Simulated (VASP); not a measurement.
# NbW (Fm-3m) in VASP: further runs

NbW is run at these levels: PBE, PBEsol; tasks: single point, relaxation of cell and atoms.

Everything below comes from runs of VASP 6.6.1. Logs are shortened: lines on timing, memory, paths and dates and some standing lists are left out, and cuts for length are marked.

## 1. The cell of the first run

It takes space group Fm-3m (No. 225, cubic). Conventional cell: a = 5.286 Å, b = 5.286 Å, c = 5.286 Å, α = 90.00°, β = 90.00°, γ = 90.00°. Within 3.5 Å of Nb (site symmetry m-3m) lie 6 W at 2.64 Å. W (site symmetry m-3m) has 6 Nb at 2.64 Å within 3.5 Å.

## 2. Single point, PBE

The input, INCAR:

```
  ALGO = Normal
  EDIFF = 1E-6
  ENCUT = 500
  GGA = PE
  GGA_COMPAT = False
  ISIF = 2
  ISMEAR = -1
  LASPH = True
  LCHARG = False
  LREAL = False
  LWAVE = False
  NBANDS = 20
  NELM = 120
  PREC = Accurate
  SIGMA = 0.05
```

The input, KPOINTS:

```
k-points
0
Gamma
  9 9 9
```

The input, POSCAR:

```
NbW
1.0
    0.0000000000      2.6431282637      2.6431282637
    2.6431282637      0.0000000000      2.6431282637
    2.6431282637      2.6431282637      0.0000000000
Nb W
1 1
Direct
    0.0000000000      0.0000000000      0.0000000000
    0.5000000000      0.5000000000      0.5000000000
```

Potentials or basis: VASP PAW PBE potentials, release 64 (Nb_sv, W_sv).

Run with:

```sh
$ cat potpaw_PBE.64/Nb_sv/POTCAR potpaw_PBE.64/W_sv/POTCAR > POTCAR
$ mpirun -np 1 vasp_std > vasp.out
```

OUTCAR:

```text
EDIFF = 1E-6
   ENCUT = 500
   GGA = PE
   ISIF = 2
   ISMEAR = -1
   LASPH = True
   LREAL = False
   NELM = 120
   PREC = Accurate

 ion  position               nearest neighbor table
   1  0.000  0.000  0.000-   2 2.64   2 2.64   2 2.64   2 2.64   2 2.64   2 2.64
   2  0.500  0.500  0.500-   1 2.64   1 2.64   1 2.64   1 2.64   1 2.64   1 2.64

  LATTYP: Found a face centered cubic cell.
 ALAT       =     5.2862565274

  Lattice vectors:

 A1 = (   0.0000000000,   2.6431282637,   2.6431282637)
 A2 = (   2.6431282637,   0.0000000000,   2.6431282637)
 A3 = (   2.6431282637,   2.6431282637,   0.0000000000)

Analysis of symmetry for initial positions (statically):
=====================================================================
 Subroutine PRICEL returns:
 Original cell was already a primitive cell.

 Routine SETGRP: Setting up the symmetry group for a
 face centered cubic supercell.

 Subroutine GETGRP returns: Found 48 space group operations
 (whereof 48 operations were pure point group operations)
 out of a pool of 48 trial point group operations.

The static configuration has the point symmetry O_h .

Analysis of symmetry for dynamics (positions and initial velocities):
=====================================================================
 Subroutine PRICEL returns:
 Original cell was already a primitive cell.

 Routine SETGRP: Setting up the symmetry group for a
 face centered cubic supercell.

 Subroutine GETGRP returns: Found 48 space group operations
 (whereof 48 operations were pure point group operations)
 out of a pool of 48 trial point group operations.

The dynamic configuration has the point symmetry O_h .

 Subroutine INISYM returns: Found 48 space group operations
 (whereof 48 operations are pure point group operations),
 and found     1 'primitive' translations

----------------------------------------------------------------------------------------

                                     Primitive cell

  volume of cell :      36.9305

  direct lattice vectors                    reciprocal lattice vectors
     0.000000000  2.643128264  2.643128264    -0.189169783  0.189169783  0.189169783
     2.643128264  0.000000000  2.643128264     0.189169783 -0.189169783  0.189169783
     2.643128264  2.643128264  0.000000000     0.189169783  0.189169783 -0.189169783

  length of vectors
[... 77 lines left out ...]
   LNONCOLLINEAR =      F non collinear calculations
   LSORBIT =      F    spin-orbit coupling
   LASPH  =      T    aspherical Exc in radial PAW
   ENCUT  =  500.0 eV  36.75 Ry    6.06 a.u.   6.82  6.82  6.82*2*pi/ulx,y,z
   NELM   =    120;   NELMIN=  2; NELMDL= -5     # of ELM steps
   EDIFF  = 0.1E-05   stopping-criterion for ELM
   LREAL  =      F    real-space projection
   EDIFFG = 0.1E-04   stopping-criterion for IOM
   NSW    =      0    number of steps for IOM
   IBRION =     -1    ionic relax: 0-MD 1-quasi-New 2-CG
   NFREE  =      0    steps in history (QN), initial steepest desc. (CG)
   ISIF   =      2    stress and relaxation
   ISYM   =      2    0-nonsym 1-usesym 2-fastsym
   POTIM  = 0.5000    time-step for ionic-motion
   TEBEG  =    0.0;   TEEND  =   0.0 temperature during run
   PSTRESS=    0.0 pullay stress
   NELECT =      27.0000    total number of electrons
   NUPDOWN=      -1.0000    fix difference up-down
   EMIN   =  10.00;   EMAX   =-10.00  energy-range for DOS
   EFERMI =   0.00;   METHOD = LEGACY
   ISMEAR =    -1;   SIGMA  =   0.05  broadening in eV -4-tet -1-fermi 0-gaus
   EFERMI_NEDOS =   21; number of points for ismear=-14 and -15
   IALGO  =     38    algorithm
   IMIX   =      4    mixing-type and parameters
     AMIX     =   0.40;   BMIX     =  1.00
     AMIX_MAG =   1.60;   BMIX_MAG =  1.00
  volume/ion in A,a.u.               =      18.47       124.61
  Fermi-wavevector in a.u.,A,eV,Ry     =   1.474805  2.786977 29.593337  2.175049
  Thomas-Fermi vector in A             =   2.589531
   LORBIT       =      0    0 simple, 1 ext, 2 COOP (PROOUT), +10 PAW based schemes
   GGA     = PE    functional components
   LHFCALC =     F    Hartree Fock is set to
   AEXX    =    0.0000 exact exchange contribution
   IVDW    =     0    specifies the selected vdW correction
   LEPSILON=     F    determine dielectric tensor
   LRPA    =     F    only Hartree local field effects (RPA)
 non-spin polarized calculation
  energy-cutoff  :      500.00
  volume of cell :       36.93
 maximum number of plane-waves:       955
   NGX = 13   NGY = 13   NGZ = 13

 number of electron      26.9999997 magnetization

 Free energy of the ion-electron system (eV)
  ---------------------------------------------------
  ext. energy  EPLUGINS =         0.00000000
  ---------------------------------------------------
  free energy    TOTEN  =       -20.78195385 eV

  energy without entropy =      -20.77385590  energy(sigma->0) =      -20.77790487

 E-fermi :   9.9805     XC(G=0): -12.4538

 val. band max:        9.9240585228   @ k =   0.3333   0.3333   0.0000
 cond. band min:      10.0258782630   @ k =  -0.4444   0.2222   0.1111
 fundamental gap:      0.1018197402
 Fermi energy:         9.9805358577

 k-point     1 :       0.0000    0.0000    0.0000
  band No.  band energies     occupation
      1     -63.6067      2.00000
      2     -44.4880      2.00000
      3     -27.8863      2.00000
      4     -27.8863      2.00000
      5     -27.8863      2.00000
      6     -20.5250      2.00000
[... 541 lines left out ...]
     19      16.0683      0.00000
     20      16.0683      0.00000

 [... further k-points ...]

------------------------ aborting loop because EDIFF is reached ----------------------------------------

  FORCE on cell =-STRESS in cart. coord.  units (eV):
  Direction    XX          YY          ZZ          XY          YZ          ZX
  --------------------------------------------------------------------------------------
  -------------------------------------------------------------------------------------
  Total        1.7381262      1.7381262      1.7381262      0.0000000      0.0000000     -0.0000000
  in kB       75.4062214     75.4062214     75.4062214      0.0000000      0.0000000     -0.0000000
  external PRESSURE =      75.4062214 kB  Pullay stress =       0.0000000 kB

 VOLUME and BASIS-vectors are now :
 -----------------------------------------------------------------------------
  energy-cutoff  :      500.00
  volume of cell :       36.93
      direct lattice vectors                 reciprocal lattice vectors
     0.000000000  2.643128264  2.643128264    -0.189169783  0.189169783  0.189169783
     2.643128264  0.000000000  2.643128264     0.189169783 -0.189169783  0.189169783
     2.643128264  2.643128264  0.000000000     0.189169783  0.189169783 -0.189169783

 POSITION                                       TOTAL-FORCE (eV/Angst)
 -----------------------------------------------------------------------------------
      0.00000      0.00000      0.00000         0.000000      0.000000     -0.000000
      2.64313      2.64313      2.64313        -0.000000     -0.000000      0.000000
 -----------------------------------------------------------------------------------
    total drift:                                0.000000      0.000000      0.000000

  FREE ENERGIE OF THE ION-ELECTRON SYSTEM (eV)
  ---------------------------------------------------
  free  energy   TOTEN  =       -20.7819538457 eV

  energy  without entropy=      -20.7738559016  energy(sigma->0) =      -20.77790487
```

Wall time 32 s (1 thread of Intel Xeon (Emerald Rapids), shared host); peak memory 0.17 GiB.

Results:

| Property | Result |
| --- | --- |
| Free energy | -20.7820 eV |
| Pressure | 7.5 GPa |
| Band gap on the k mesh | zero (an odd number of electrons rules out a gap without spin polarisation) |

Caveat: the cell stands under pressure; spin-orbit coupling is left out, which moves the levels of the heavy elements.

## 3. Relaxation of cell and atoms, PBEsol, target pressure 10 GPa, at which the enthalpy is minimised

This run uses another cell than the first one, of 19.23 Å³/atom.

The input, INCAR:

```
SYSTEM = NbW
PREC = Accurate
ENCUT = 500
EDIFF = 1E-7
ISMEAR = -1
SIGMA = 0.05
LREAL = .FALSE.
LASPH = .TRUE.
NELM = 120
ALGO = Normal
ISIF = 3
LWAVE = .FALSE.
LCHARG = .FALSE.
GGA = PS
IBRION = 2
NSW = 60
EDIFFG = -0.01
PSTRESS = 100.0
GGA_COMPAT = .FALSE.
NELMIN = 4
```

The input, KPOINTS:

```
Automatic mesh
0
G
  9 9 9
  0 0 0
```

The input, POSCAR:

```
NbW
1.0
    0.0000000000      2.6793400000      2.6793400000
    2.6793400000      0.0000000000      2.6793400000
    2.6793400000      2.6793400000      0.0000000000
Nb W
1 1
Direct
    0.0000000000      0.0000000000      0.0000000000
    0.5000000000      0.5000000000      0.5000000000
```

Potentials or basis: VASP PAW PBE potentials, release 64 (Nb_sv, W_sv).

Run with:

```sh
$ cat potpaw_PBE.64/Nb_sv/POTCAR potpaw_PBE.64/W_sv/POTCAR > POTCAR
$ mpirun -np 1 vasp_std > vasp.out
```

Run time: 1.8 min. Hardware: 1 thread of Intel Xeon (Emerald Rapids), shared host; peak memory 0.18 GiB.

It converged, with:

```yaml
Free_energy: -22.2580 eV
Relaxed_volume: 17.70 Å³/atom
Relaxed_cell: a = 3.686 Å, b = 3.686 Å, c = 3.686 Å, α = 60.00°, β = 60.00°, γ = 60.00°
Space_group_after_relaxing_to_0.1_Å: Fm-3m (No. 225)
Energy_change_on_relaxing_the_run_minimises_the_enthalpy: +14.1 meV/atom
Ionic_steps: 5
Pressure_after_relaxing: 10.1 GPa
Band_gap_on_the_k_mesh: zero (an odd number of electrons rules out a gap without spin polarisation)
```

The path:
```csv
step,energy change (eV),largest force (eV/Å),pressure (GPa),volume (Å³)
1,0.0000,0.0000,-5.97,38.47
2,1.6775,0.0000,79.35,28.75
3,0.0125,0.0000,8.33,35.68
4,0.0246,0.0000,9.68,35.47
5,0.0282,0.0000,10.05,35.41
```

Final structure:
```yaml
crystal:
  lattice:
    - [0.00000, 2.60632, 2.60632]
    - [2.60632, 0.00000, 2.60632]
    - [2.60632, 2.60632, 0.00000]
  atoms:
    - { symbol: Nb, position: [0.00000, 0.00000, 0.00000] }
    - { symbol: W, position: [0.50000, 0.50000, 0.50000] }
```

Levels at points of the mesh, in eV from the Fermi level:
```csv
k point,band 12,band 13,band 14,band 15,band 16,band 17
"(0.00, 0.00, 0.00)",-3.45,-3.45,-3.45,5.57,5.57,5.57
```

Caveat: the cell is relaxed towards a set pressure, so the run minimises the enthalpy, not the energy; the PAW data sets were made with another functional, which shifts forces and pressure a little; spin-orbit coupling is left out, which moves the levels of the heavy elements.

## 4. Single point, PBE

This run uses another cell than the first one, of 20.39 Å³/atom.

The input, INCAR:

```
PREC     = Accurate       # precision mode
ENCUT    = 500            # plane-wave cutoff, eV
EDIFF    = 1E-6           # SCF threshold, eV
ISMEAR   = -1             # smearing method
SIGMA    = 0.05           # smearing width, eV
LREAL    = False          # projectors in reciprocal space
LASPH    = True           # aspherical terms in the spheres
NELM     = 120            # most SCF steps
ALGO     = Normal         # electronic algorithm
ISIF     = 2              # what is computed and relaxed
LWAVE    = False          # write WAVECAR
LCHARG   = True           # write CHGCAR
GGA      = PE             # functional
LELF     = True           # ELF
LVHAR    = True         
NBANDS   = 20             # bands
GGA_COMPAT= False
```

The input, KPOINTS:

```
Automatic mesh
0
Gamma
  9 9 9
```

The input, POSCAR:

```
NbW
1.0
    0.0000000000      2.7318894196      2.7318894196
    2.7318894196      0.0000000000      2.7318894196
    2.7318894196      2.7318894196      0.0000000000
Nb W
1 1
Direct
    0.0000000000      0.0000000000      0.0000000000
    0.5000000000      0.5000000000      0.5000000000
```

Run with:

```sh
$ cat potpaw_PBE.64/Nb_sv/POTCAR potpaw_PBE.64/W_sv/POTCAR > POTCAR
$ mpirun -np 1 vasp_std > vasp.out
```

Run time: 22 s. Hardware: 1 thread of Intel Xeon (Emerald Rapids), shared host; peak memory 0.17 GiB.

The run converged. Its results:

```yaml
Free_energy: -20.7525 eV
Pressure: -8.8 GPa
Band_gap_on_the_k_mesh: zero (an odd number of electrons rules out a gap without spin polarisation)
```

Levels at points of the mesh, in eV from the Fermi level:
```tsv
k point	band 10	band 11	band 12	band 13	band 14	band 15	band 16	band 17	band 18	band 19
(0.00, 0.00, 0.00)	-3.20	-3.20	-2.79	-2.79	-2.79	4.60	4.60	4.60	6.99	6.99
```

Caveat: the cell stands under tension; spin-orbit coupling is left out, which moves the levels of the heavy elements.

## 5. Single point, PBE

This run uses another cell than the first one, of 18.85 Å³/atom.

The input, INCAR:

```
SYSTEM = NbW
ALGO     = Normal         ! electronic algorithm
EDIFF    = 1E-6           ! SCF threshold, eV
ENCUT    = 500            ! plane-wave cutoff, eV
GGA      = PE             ! functional
GGA_COMPAT= .False.      
ISIF     = 2              ! what is computed and relaxed
ISMEAR   = -1             ! smearing method
LASPH    = .True.         ! aspherical terms in the spheres
LCHARG   = .True.         ! write CHGCAR
LELF     = .True.         ! ELF
LREAL    = .False.        ! projectors in reciprocal space
LVHAR    = .True.       
LWAVE    = .False.        ! write WAVECAR
NBANDS   = 20             ! bands
NELM     = 120            ! most SCF steps
PREC     = Accurate       ! precision mode
SIGMA    = 0.05           ! smearing width, eV
```

The input, KPOINTS:

```
k-points
0
Gamma
  9 9 9
  0 0 0
```

The input, POSCAR:

```
NbW
1.0
    0.0000000000      2.6613573105      2.6613573105
    2.6613573105      0.0000000000      2.6613573105
    2.6613573105      2.6613573105      0.0000000000
Nb W
1 1
Direct
    0.0000000000      0.0000000000      0.0000000000
    0.5000000000      0.5000000000      0.5000000000
```

Potentials or basis: VASP PAW PBE potentials, release 64 (Nb_sv, W_sv).

Run with:

```sh
$ cat potpaw_PBE.64/Nb_sv/POTCAR potpaw_PBE.64/W_sv/POTCAR > POTCAR
$ mpirun -np 1 vasp_std > vasp.out
```

OUTCAR:

```text
SYSTEM = NbW
   EDIFF = 1E-6
   ENCUT = 500
   GGA = PE
   ISIF = 2
   ISMEAR = -1
   LASPH = .True.
   LREAL = .False.
   NELM = 120
   PREC = Accurate

 ion  position               nearest neighbor table
   1  0.000  0.000  0.000-   2 2.66   2 2.66   2 2.66   2 2.66   2 2.66   2 2.66
   2  0.500  0.500  0.500-   1 2.66   1 2.66   1 2.66   1 2.66   1 2.66   1 2.66

  LATTYP: Found a face centered cubic cell.
 ALAT       =     5.3227146210

  Lattice vectors:

[... 739 lines left out ...]

  FORCE on cell =-STRESS in cart. coord.  units (eV):
  Direction    XX          YY          ZZ          XY          YZ          ZX
  --------------------------------------------------------------------------------------
  -------------------------------------------------------------------------------------
  Total        0.8369257      0.8369257      0.8369257      0.0000000      0.0000000      0.0000000
  in kB       35.5678755     35.5678755     35.5678755      0.0000000      0.0000000      0.0000000
  external PRESSURE =      35.5678755 kB  Pullay stress =       0.0000000 kB

 VOLUME and BASIS-vectors are now :
 -----------------------------------------------------------------------------
  energy-cutoff  :      500.00
  volume of cell :       37.70
      direct lattice vectors                 reciprocal lattice vectors
     0.000000000  2.661357311  2.661357311    -0.187874059  0.187874059  0.187874059
     2.661357311  0.000000000  2.661357311     0.187874059 -0.187874059  0.187874059
     2.661357311  2.661357311  0.000000000     0.187874059  0.187874059 -0.187874059

 POSITION                                       TOTAL-FORCE (eV/Angst)
 -----------------------------------------------------------------------------------
      0.00000      0.00000      0.00000        -0.000000     -0.000000      0.000000
      2.66136      2.66136      2.66136         0.000000      0.000000     -0.000000
 -----------------------------------------------------------------------------------
    total drift:                                0.000000      0.000000      0.000000

  FREE ENERGIE OF THE ION-ELECTRON SYSTEM (eV)
  ---------------------------------------------------
  free  energy   TOTEN  =       -20.8091670887 eV

  energy  without entropy=      -20.8003922458  energy(sigma->0) =      -20.80477967
```

OSZICAR:

```text
N       E                     dE             d eps       ncg     rms          rms(c)
DAV:   1     0.299672810140E+03    0.29967E+03   -0.15344E+04  1400   0.142E+03
DAV:   2    -0.697799705527E+01   -0.30665E+03   -0.29885E+03  1588   0.506E+02
DAV:   3    -0.207615207113E+02   -0.13784E+02   -0.13143E+02  2056   0.947E+01
DAV:   4    -0.214820479650E+02   -0.72053E+00   -0.71566E+00  2048   0.178E+01
DAV:   5    -0.215066636192E+02   -0.24616E-01   -0.24601E-01  2032   0.282E+00    0.169E+01
DAV:   6    -0.208887110555E+02    0.61795E+00   -0.11509E+00  1872   0.981E+00    0.666E+00
DAV:   7    -0.208052773651E+02    0.83434E-01   -0.49864E-01  2424   0.609E+00    0.120E+00
DAV:   8    -0.208101298628E+02   -0.48525E-02   -0.34633E-02  1732   0.152E+00    0.286E-01
DAV:   9    -0.208094404458E+02    0.68942E-03   -0.10367E-02  1844   0.747E-01    0.943E-02
DAV:  10    -0.208091931735E+02    0.24727E-03   -0.70143E-04  1548   0.221E-01    0.531E-02
DAV:  11    -0.208091666378E+02    0.26536E-04   -0.69125E-05  1868   0.959E-02    0.170E-02
DAV:  12    -0.208091670887E+02   -0.45088E-06   -0.47156E-06  1468   0.217E-02
   1 F= -.20809167E+02 E0= -.20804780E+02  d E =-.877484E-02
```

Wall time 22 s (1 thread of Intel Xeon 8481C, shared host); peak memory 0.17 GiB.

What came out:

```yaml
Free_energy: -20.8092 eV
Pressure: 3.6 GPa
Band_gap_on_the_k_mesh: zero (an odd number of electrons rules out a gap without spin polarisation)
```

Caveat: the cell stands under pressure; spin-orbit coupling is left out, which moves the levels of the heavy elements.

## 6. The runs side by side

| task | level | cell | gap on the mesh (eV) | pressure (GPa) |
| --- | --- | --- | --- | --- |
| single point | PBE | a = 3.738 Å, angles 60.0°, 2 atoms | none | 7.5 |
| relaxation of cell and atoms | PBEsol | relaxed to 10 GPa from a = 3.789 Å, angles 60.0°, 2 atoms | none | 10.1 |
| single point | PBE | a = 3.863 Å, angles 60.0°, 2 atoms | none | -8.8 |
| single point | PBE | a = 3.764 Å, angles 60.0°, 2 atoms | none | 3.6 |

Alike in all rows: potentials or basis VASP PAW PBE potentials, release 64 (Nb_sv, W_sv); no spin polarisation; k mesh 9 × 9 × 9; cutoff (eV) 500; smearing fermi-dirac 0.05 eV.

Caveats: spin-orbit coupling is left out, which moves the levels of the heavy elements; the cell stands under pressure (at least some runs); the cell is relaxed towards a set pressure, so the run minimises the enthalpy, not the energy (at least some runs); the PAW data sets were made with another functional, which shifts forces and pressure a little (at least some runs); the cell stands under tension (at least some runs).

Total energies depend on the potentials used, so only differences within one code and one set of settings carry meaning.

The gap in the log of VASP goes by the Fermi energy; the results here count the filled bands.